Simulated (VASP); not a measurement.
Level of theory: PBE GGA, VASP's PBE PAW potentials (set 64) (plane waves; VASP).

The input files of a VASP run:

### POSCAR
```
CdI2
1
    2.1651461869    -3.7501435076     0.0000000000
    2.1651461869     3.7501435076    -0.0000000000
    0.0000000000     0.0000000000     7.4081580072
Cd I
1 2
Direct
  1.0000000000   0.0000000000   0.0000000000
  0.3333330000   0.6666670000   0.2318990081
  0.6666670000   0.3333330000   0.7681009919
```

KPOINTS:
```
Automatic mesh
0
Gamma
5 5 3
0 0 0
```

INCAR:
```
# general
SYSTEM  = CdI2
PREC    = Accurate
ENCUT   = 400   # plane-wave cut-off (eV)
LREAL   = F   # projection in real space or not
LASPH   = T   # aspherical one-centre terms

# electronic loop
EDIFF   = 1E-8   # SCF stop (eV)
NELM    = 100
ALGO    = Normal   # blocked Davidson
LMAXMIX = 4   # l cut-off of mixed one-centre charges

# smearing
ISMEAR  = 0   # Gaussian
SIGMA   = 0.05

# functional
GGA     = PE   # PBE

# ions
IBRION  = 1   # quasi-Newton
NSW     = 30   # most ionic steps
ISIF    = 2   # forces and stress, cell fixed
EDIFFG  = -0.001

# output
LWAVE   = F
LCHARG  = F
```

POTCAR, in this order: Cd I (PBE.64 set). Program: vasp_std.

The run wrote:

File OSZICAR:
```
       N       E                     dE             d eps       ncg     rms          rms(c)
DAV:   1     0.143117390856E+03    0.14312E+03   -0.99163E+03   408   0.104E+03
DAV:   2     0.152005466183E+01   -0.14160E+03   -0.13944E+03   515   0.257E+02
DAV:   3    -0.578563216222E+01   -0.73057E+01   -0.72954E+01   474   0.617E+01
DAV:   4    -0.590208808059E+01   -0.11646E+00   -0.11645E+00   654   0.696E+00
DAV:   5    -0.590249554085E+01   -0.40746E-03   -0.40745E-03   510   0.402E-01    0.596E+00
DAV:   6    -0.556900108183E+01    0.33349E+00   -0.71492E-01   427   0.862E+00    0.506E+00
DAV:   7    -0.554054997785E+01    0.28451E-01   -0.23661E-01   493   0.312E+00    0.214E+00
DAV:   8    -0.554026130843E+01    0.28867E-03   -0.28648E-02   463   0.200E+00    0.405E-01
DAV:   9    -0.554016262604E+01    0.98682E-04   -0.31622E-03   493   0.636E-01    0.122E-01
DAV:  10    -0.554017951313E+01   -0.16887E-04   -0.39879E-04   463   0.211E-01    0.369E-02
DAV:  11    -0.554019476153E+01   -0.15248E-04   -0.38596E-05   515   0.544E-02    0.167E-02
DAV:  12    -0.554019545334E+01   -0.69181E-06   -0.25195E-06   577   0.138E-02    0.103E-02
DAV:  13    -0.554019525090E+01    0.20244E-06   -0.16399E-06   497   0.116E-02    0.135E-03
DAV:  14    -0.554019523570E+01    0.15194E-07   -0.19022E-07   503   0.480E-03    0.592E-04
DAV:  15    -0.554019521342E+01    0.22282E-07   -0.51741E-08   474   0.133E-03    0.575E-04
DAV:  16    -0.554019520186E+01    0.11563E-07   -0.75980E-09   379   0.747E-04    0.764E-05
DAV:  17    -0.554019521013E+01   -0.82712E-08   -0.89112E-10   224   0.206E-04
   1 F= -.55401952E+01 E0= -.55401952E+01  d E =-.554020E+01
       N       E                     dE             d eps       ncg     rms          rms(c)
DAV:   1    -0.554019634601E+01   -0.11442E-05   -0.58196E-05   410   0.328E-02    0.358E-03
DAV:   2    -0.554019651368E+01   -0.16767E-06   -0.21921E-06   492   0.745E-03    0.120E-03
DAV:   3    -0.554019648857E+01    0.25118E-07   -0.23033E-08   500   0.951E-04    0.852E-04
DAV:   4    -0.554019645307E+01    0.35496E-07   -0.69250E-09   243   0.489E-04    0.312E-04
DAV:   5    -0.554019643080E+01    0.22271E-07   -0.14275E-09   212   0.225E-04    0.105E-04
DAV:   6    -0.554019643361E+01   -0.28108E-08   -0.23421E-10   210   0.106E-04
   2 F= -.55401964E+01 E0= -.55401964E+01  d E =-.122348E-05
       N       E                     dE             d eps       ncg     rms          rms(c)
DAV:   1    -0.554019608784E+01    0.34296E-06   -0.70156E-04   408   0.114E-01    0.124E-02
DAV:   2    -0.554019837527E+01   -0.22874E-05   -0.26422E-05   486   0.258E-02    0.421E-03
DAV:   3    -0.554019825763E+01    0.11764E-06   -0.28240E-07   507   0.330E-03    0.302E-03
DAV:   4    -0.554019812527E+01    0.13236E-06   -0.86153E-08   491   0.161E-03    0.108E-03
DAV:   5    -0.554019805067E+01    0.74597E-07   -0.92385E-09   235   0.552E-04    0.320E-04
DAV:   6    -0.554019805103E+01   -0.36221E-09   -0.11021E-09   207   0.226E-04
   3 F= -.55401981E+01 E0= -.55401981E+01  d E =-.161742E-05
```

### OUTCAR
```
------------------------ aborting loop because EDIFF is reached ----------------------------------------
  FORCE on cell =-STRESS in cart. coord.  units (eV):
  Direction    XX          YY          ZZ          XY          YZ          ZX
  --------------------------------------------------------------------------------------
  Total       -0.0213646     -0.0213646      0.0007178      0.0000000      0.0000000      0.0000000
  in kB       -0.2845308     -0.2845308      0.0095593      0.0000000      0.0000000      0.0000000
  external PRESSURE =      -0.1865008 kB  Pullay stress =       0.0000000 kB
  volume of cell :      120.30
      direct lattice vectors                 reciprocal lattice vectors
     2.165146187 -3.750143508  0.000000000     0.230931289 -0.133328231  0.000000000
     2.165146187  3.750143508  0.000000000     0.230931289  0.133328231  0.000000000
     0.000000000  0.000000000  7.408158007     0.000000000  0.000000000  0.134986322
  FREE ENERGIE OF THE ION-ELECTRON SYSTEM (eV)
  ---------------------------------------------------
  free  energy   TOTEN  =        -5.5401980510 eV

  energy  without entropy=       -5.5401980510  energy(sigma->0) =       -5.54019805

 reached required accuracy - stopping structural energy minimisation
```
(Selected blocks of OUTCAR.)

### CONTCAR
```
CdI2
   1.00000000000000
     2.1651461868999999   -3.7501435075999998    0.0000000000000000
     2.1651461868999999    3.7501435075999998    0.0000000000000000
     0.0000000000000000    0.0000000000000000    7.4081580072000000
  Cd              I
     1     2
Direct
    -0.0000000000000000   -0.0000000000000000    0.0000000000000000
     0.3333330000000032    0.6666669999999968    0.2320141005193238
     0.6666669999999968    0.3333330000000032    0.7679858994806763
```

**OUTCAR**
```
 val. band max:        0.9617289302   @ k =   0.2000  -0.0000   0.0000

 cond. band min:       3.4073268247   @ k =   0.0000   0.0000   0.0000


 Fermi energy:         1.2259122683

 k-point     1 :       0.0000    0.0000    0.0000
  band No.  band energies     occupation
      1     -10.8055      2.00000
      2     -10.2699      2.00000
      3      -6.4680      2.00000
      4      -6.4680      2.00000
      5      -6.3578      2.00000
      6      -6.2939      2.00000
      7      -6.2939      2.00000
      8      -2.3139      2.00000
      9       0.7136      2.00000
     10       0.7181      2.00000
     11       0.7181      2.00000
     12       0.9108      2.00000
     13       0.9108      2.00000
     14       3.4073      0.00000
     15       5.5046      0.00000
     16       7.2624      0.00000
     17       7.2624      0.00000

 k-point     2 :       0.2000   -0.0000    0.0000
  band No.  band energies     occupation
      1     -10.6469      2.00000
      2     -10.2433      2.00000
      3      -6.4474      2.00000
      4      -6.3936      2.00000
      5      -6.3262      2.00000
      6      -6.2983      2.00000
      7      -6.2865      2.00000
      8      -2.2338      2.00000
      9      -0.5116      2.00000
     10       0.0812      2.00000
     11       0.2517      2.00000
     12       0.7479      2.00000
     13       0.9617      2.00000
     14       4.1797      0.00000
     15       6.0684      0.00000
     16       7.0005      0.00000
     17       7.6677      0.00000

 k-point     3 :       0.4000   -0.0000    0.0000
  band No.  band energies     occupation
      1     -10.3434      2.00000
      2     -10.2180      2.00000
      3      -6.4347      2.00000
      4      -6.3654      2.00000
      5      -6.2853      2.00000
      6      -6.2506      2.00000
      7      -6.1819      2.00000
      8      -2.4895      2.00000
      9      -1.4463      2.00000
     10      -0.6061      2.00000
     11      -0.2473      2.00000
...
```

Without a dispersion term in the relaxation, distances and binding between the weakly bound layers, chains or molecules are unreliable, and so is what depends on them. Unless said otherwise, spin-orbit coupling is left out, though it shifts the bands of the heavy elements here.

The compound is CdI2 in the 1T layered structure. This run relaxes the ions in a fixed cell. Symmetry was kept, so distortions that lower it aren't found. The start is the result of an earlier pass.
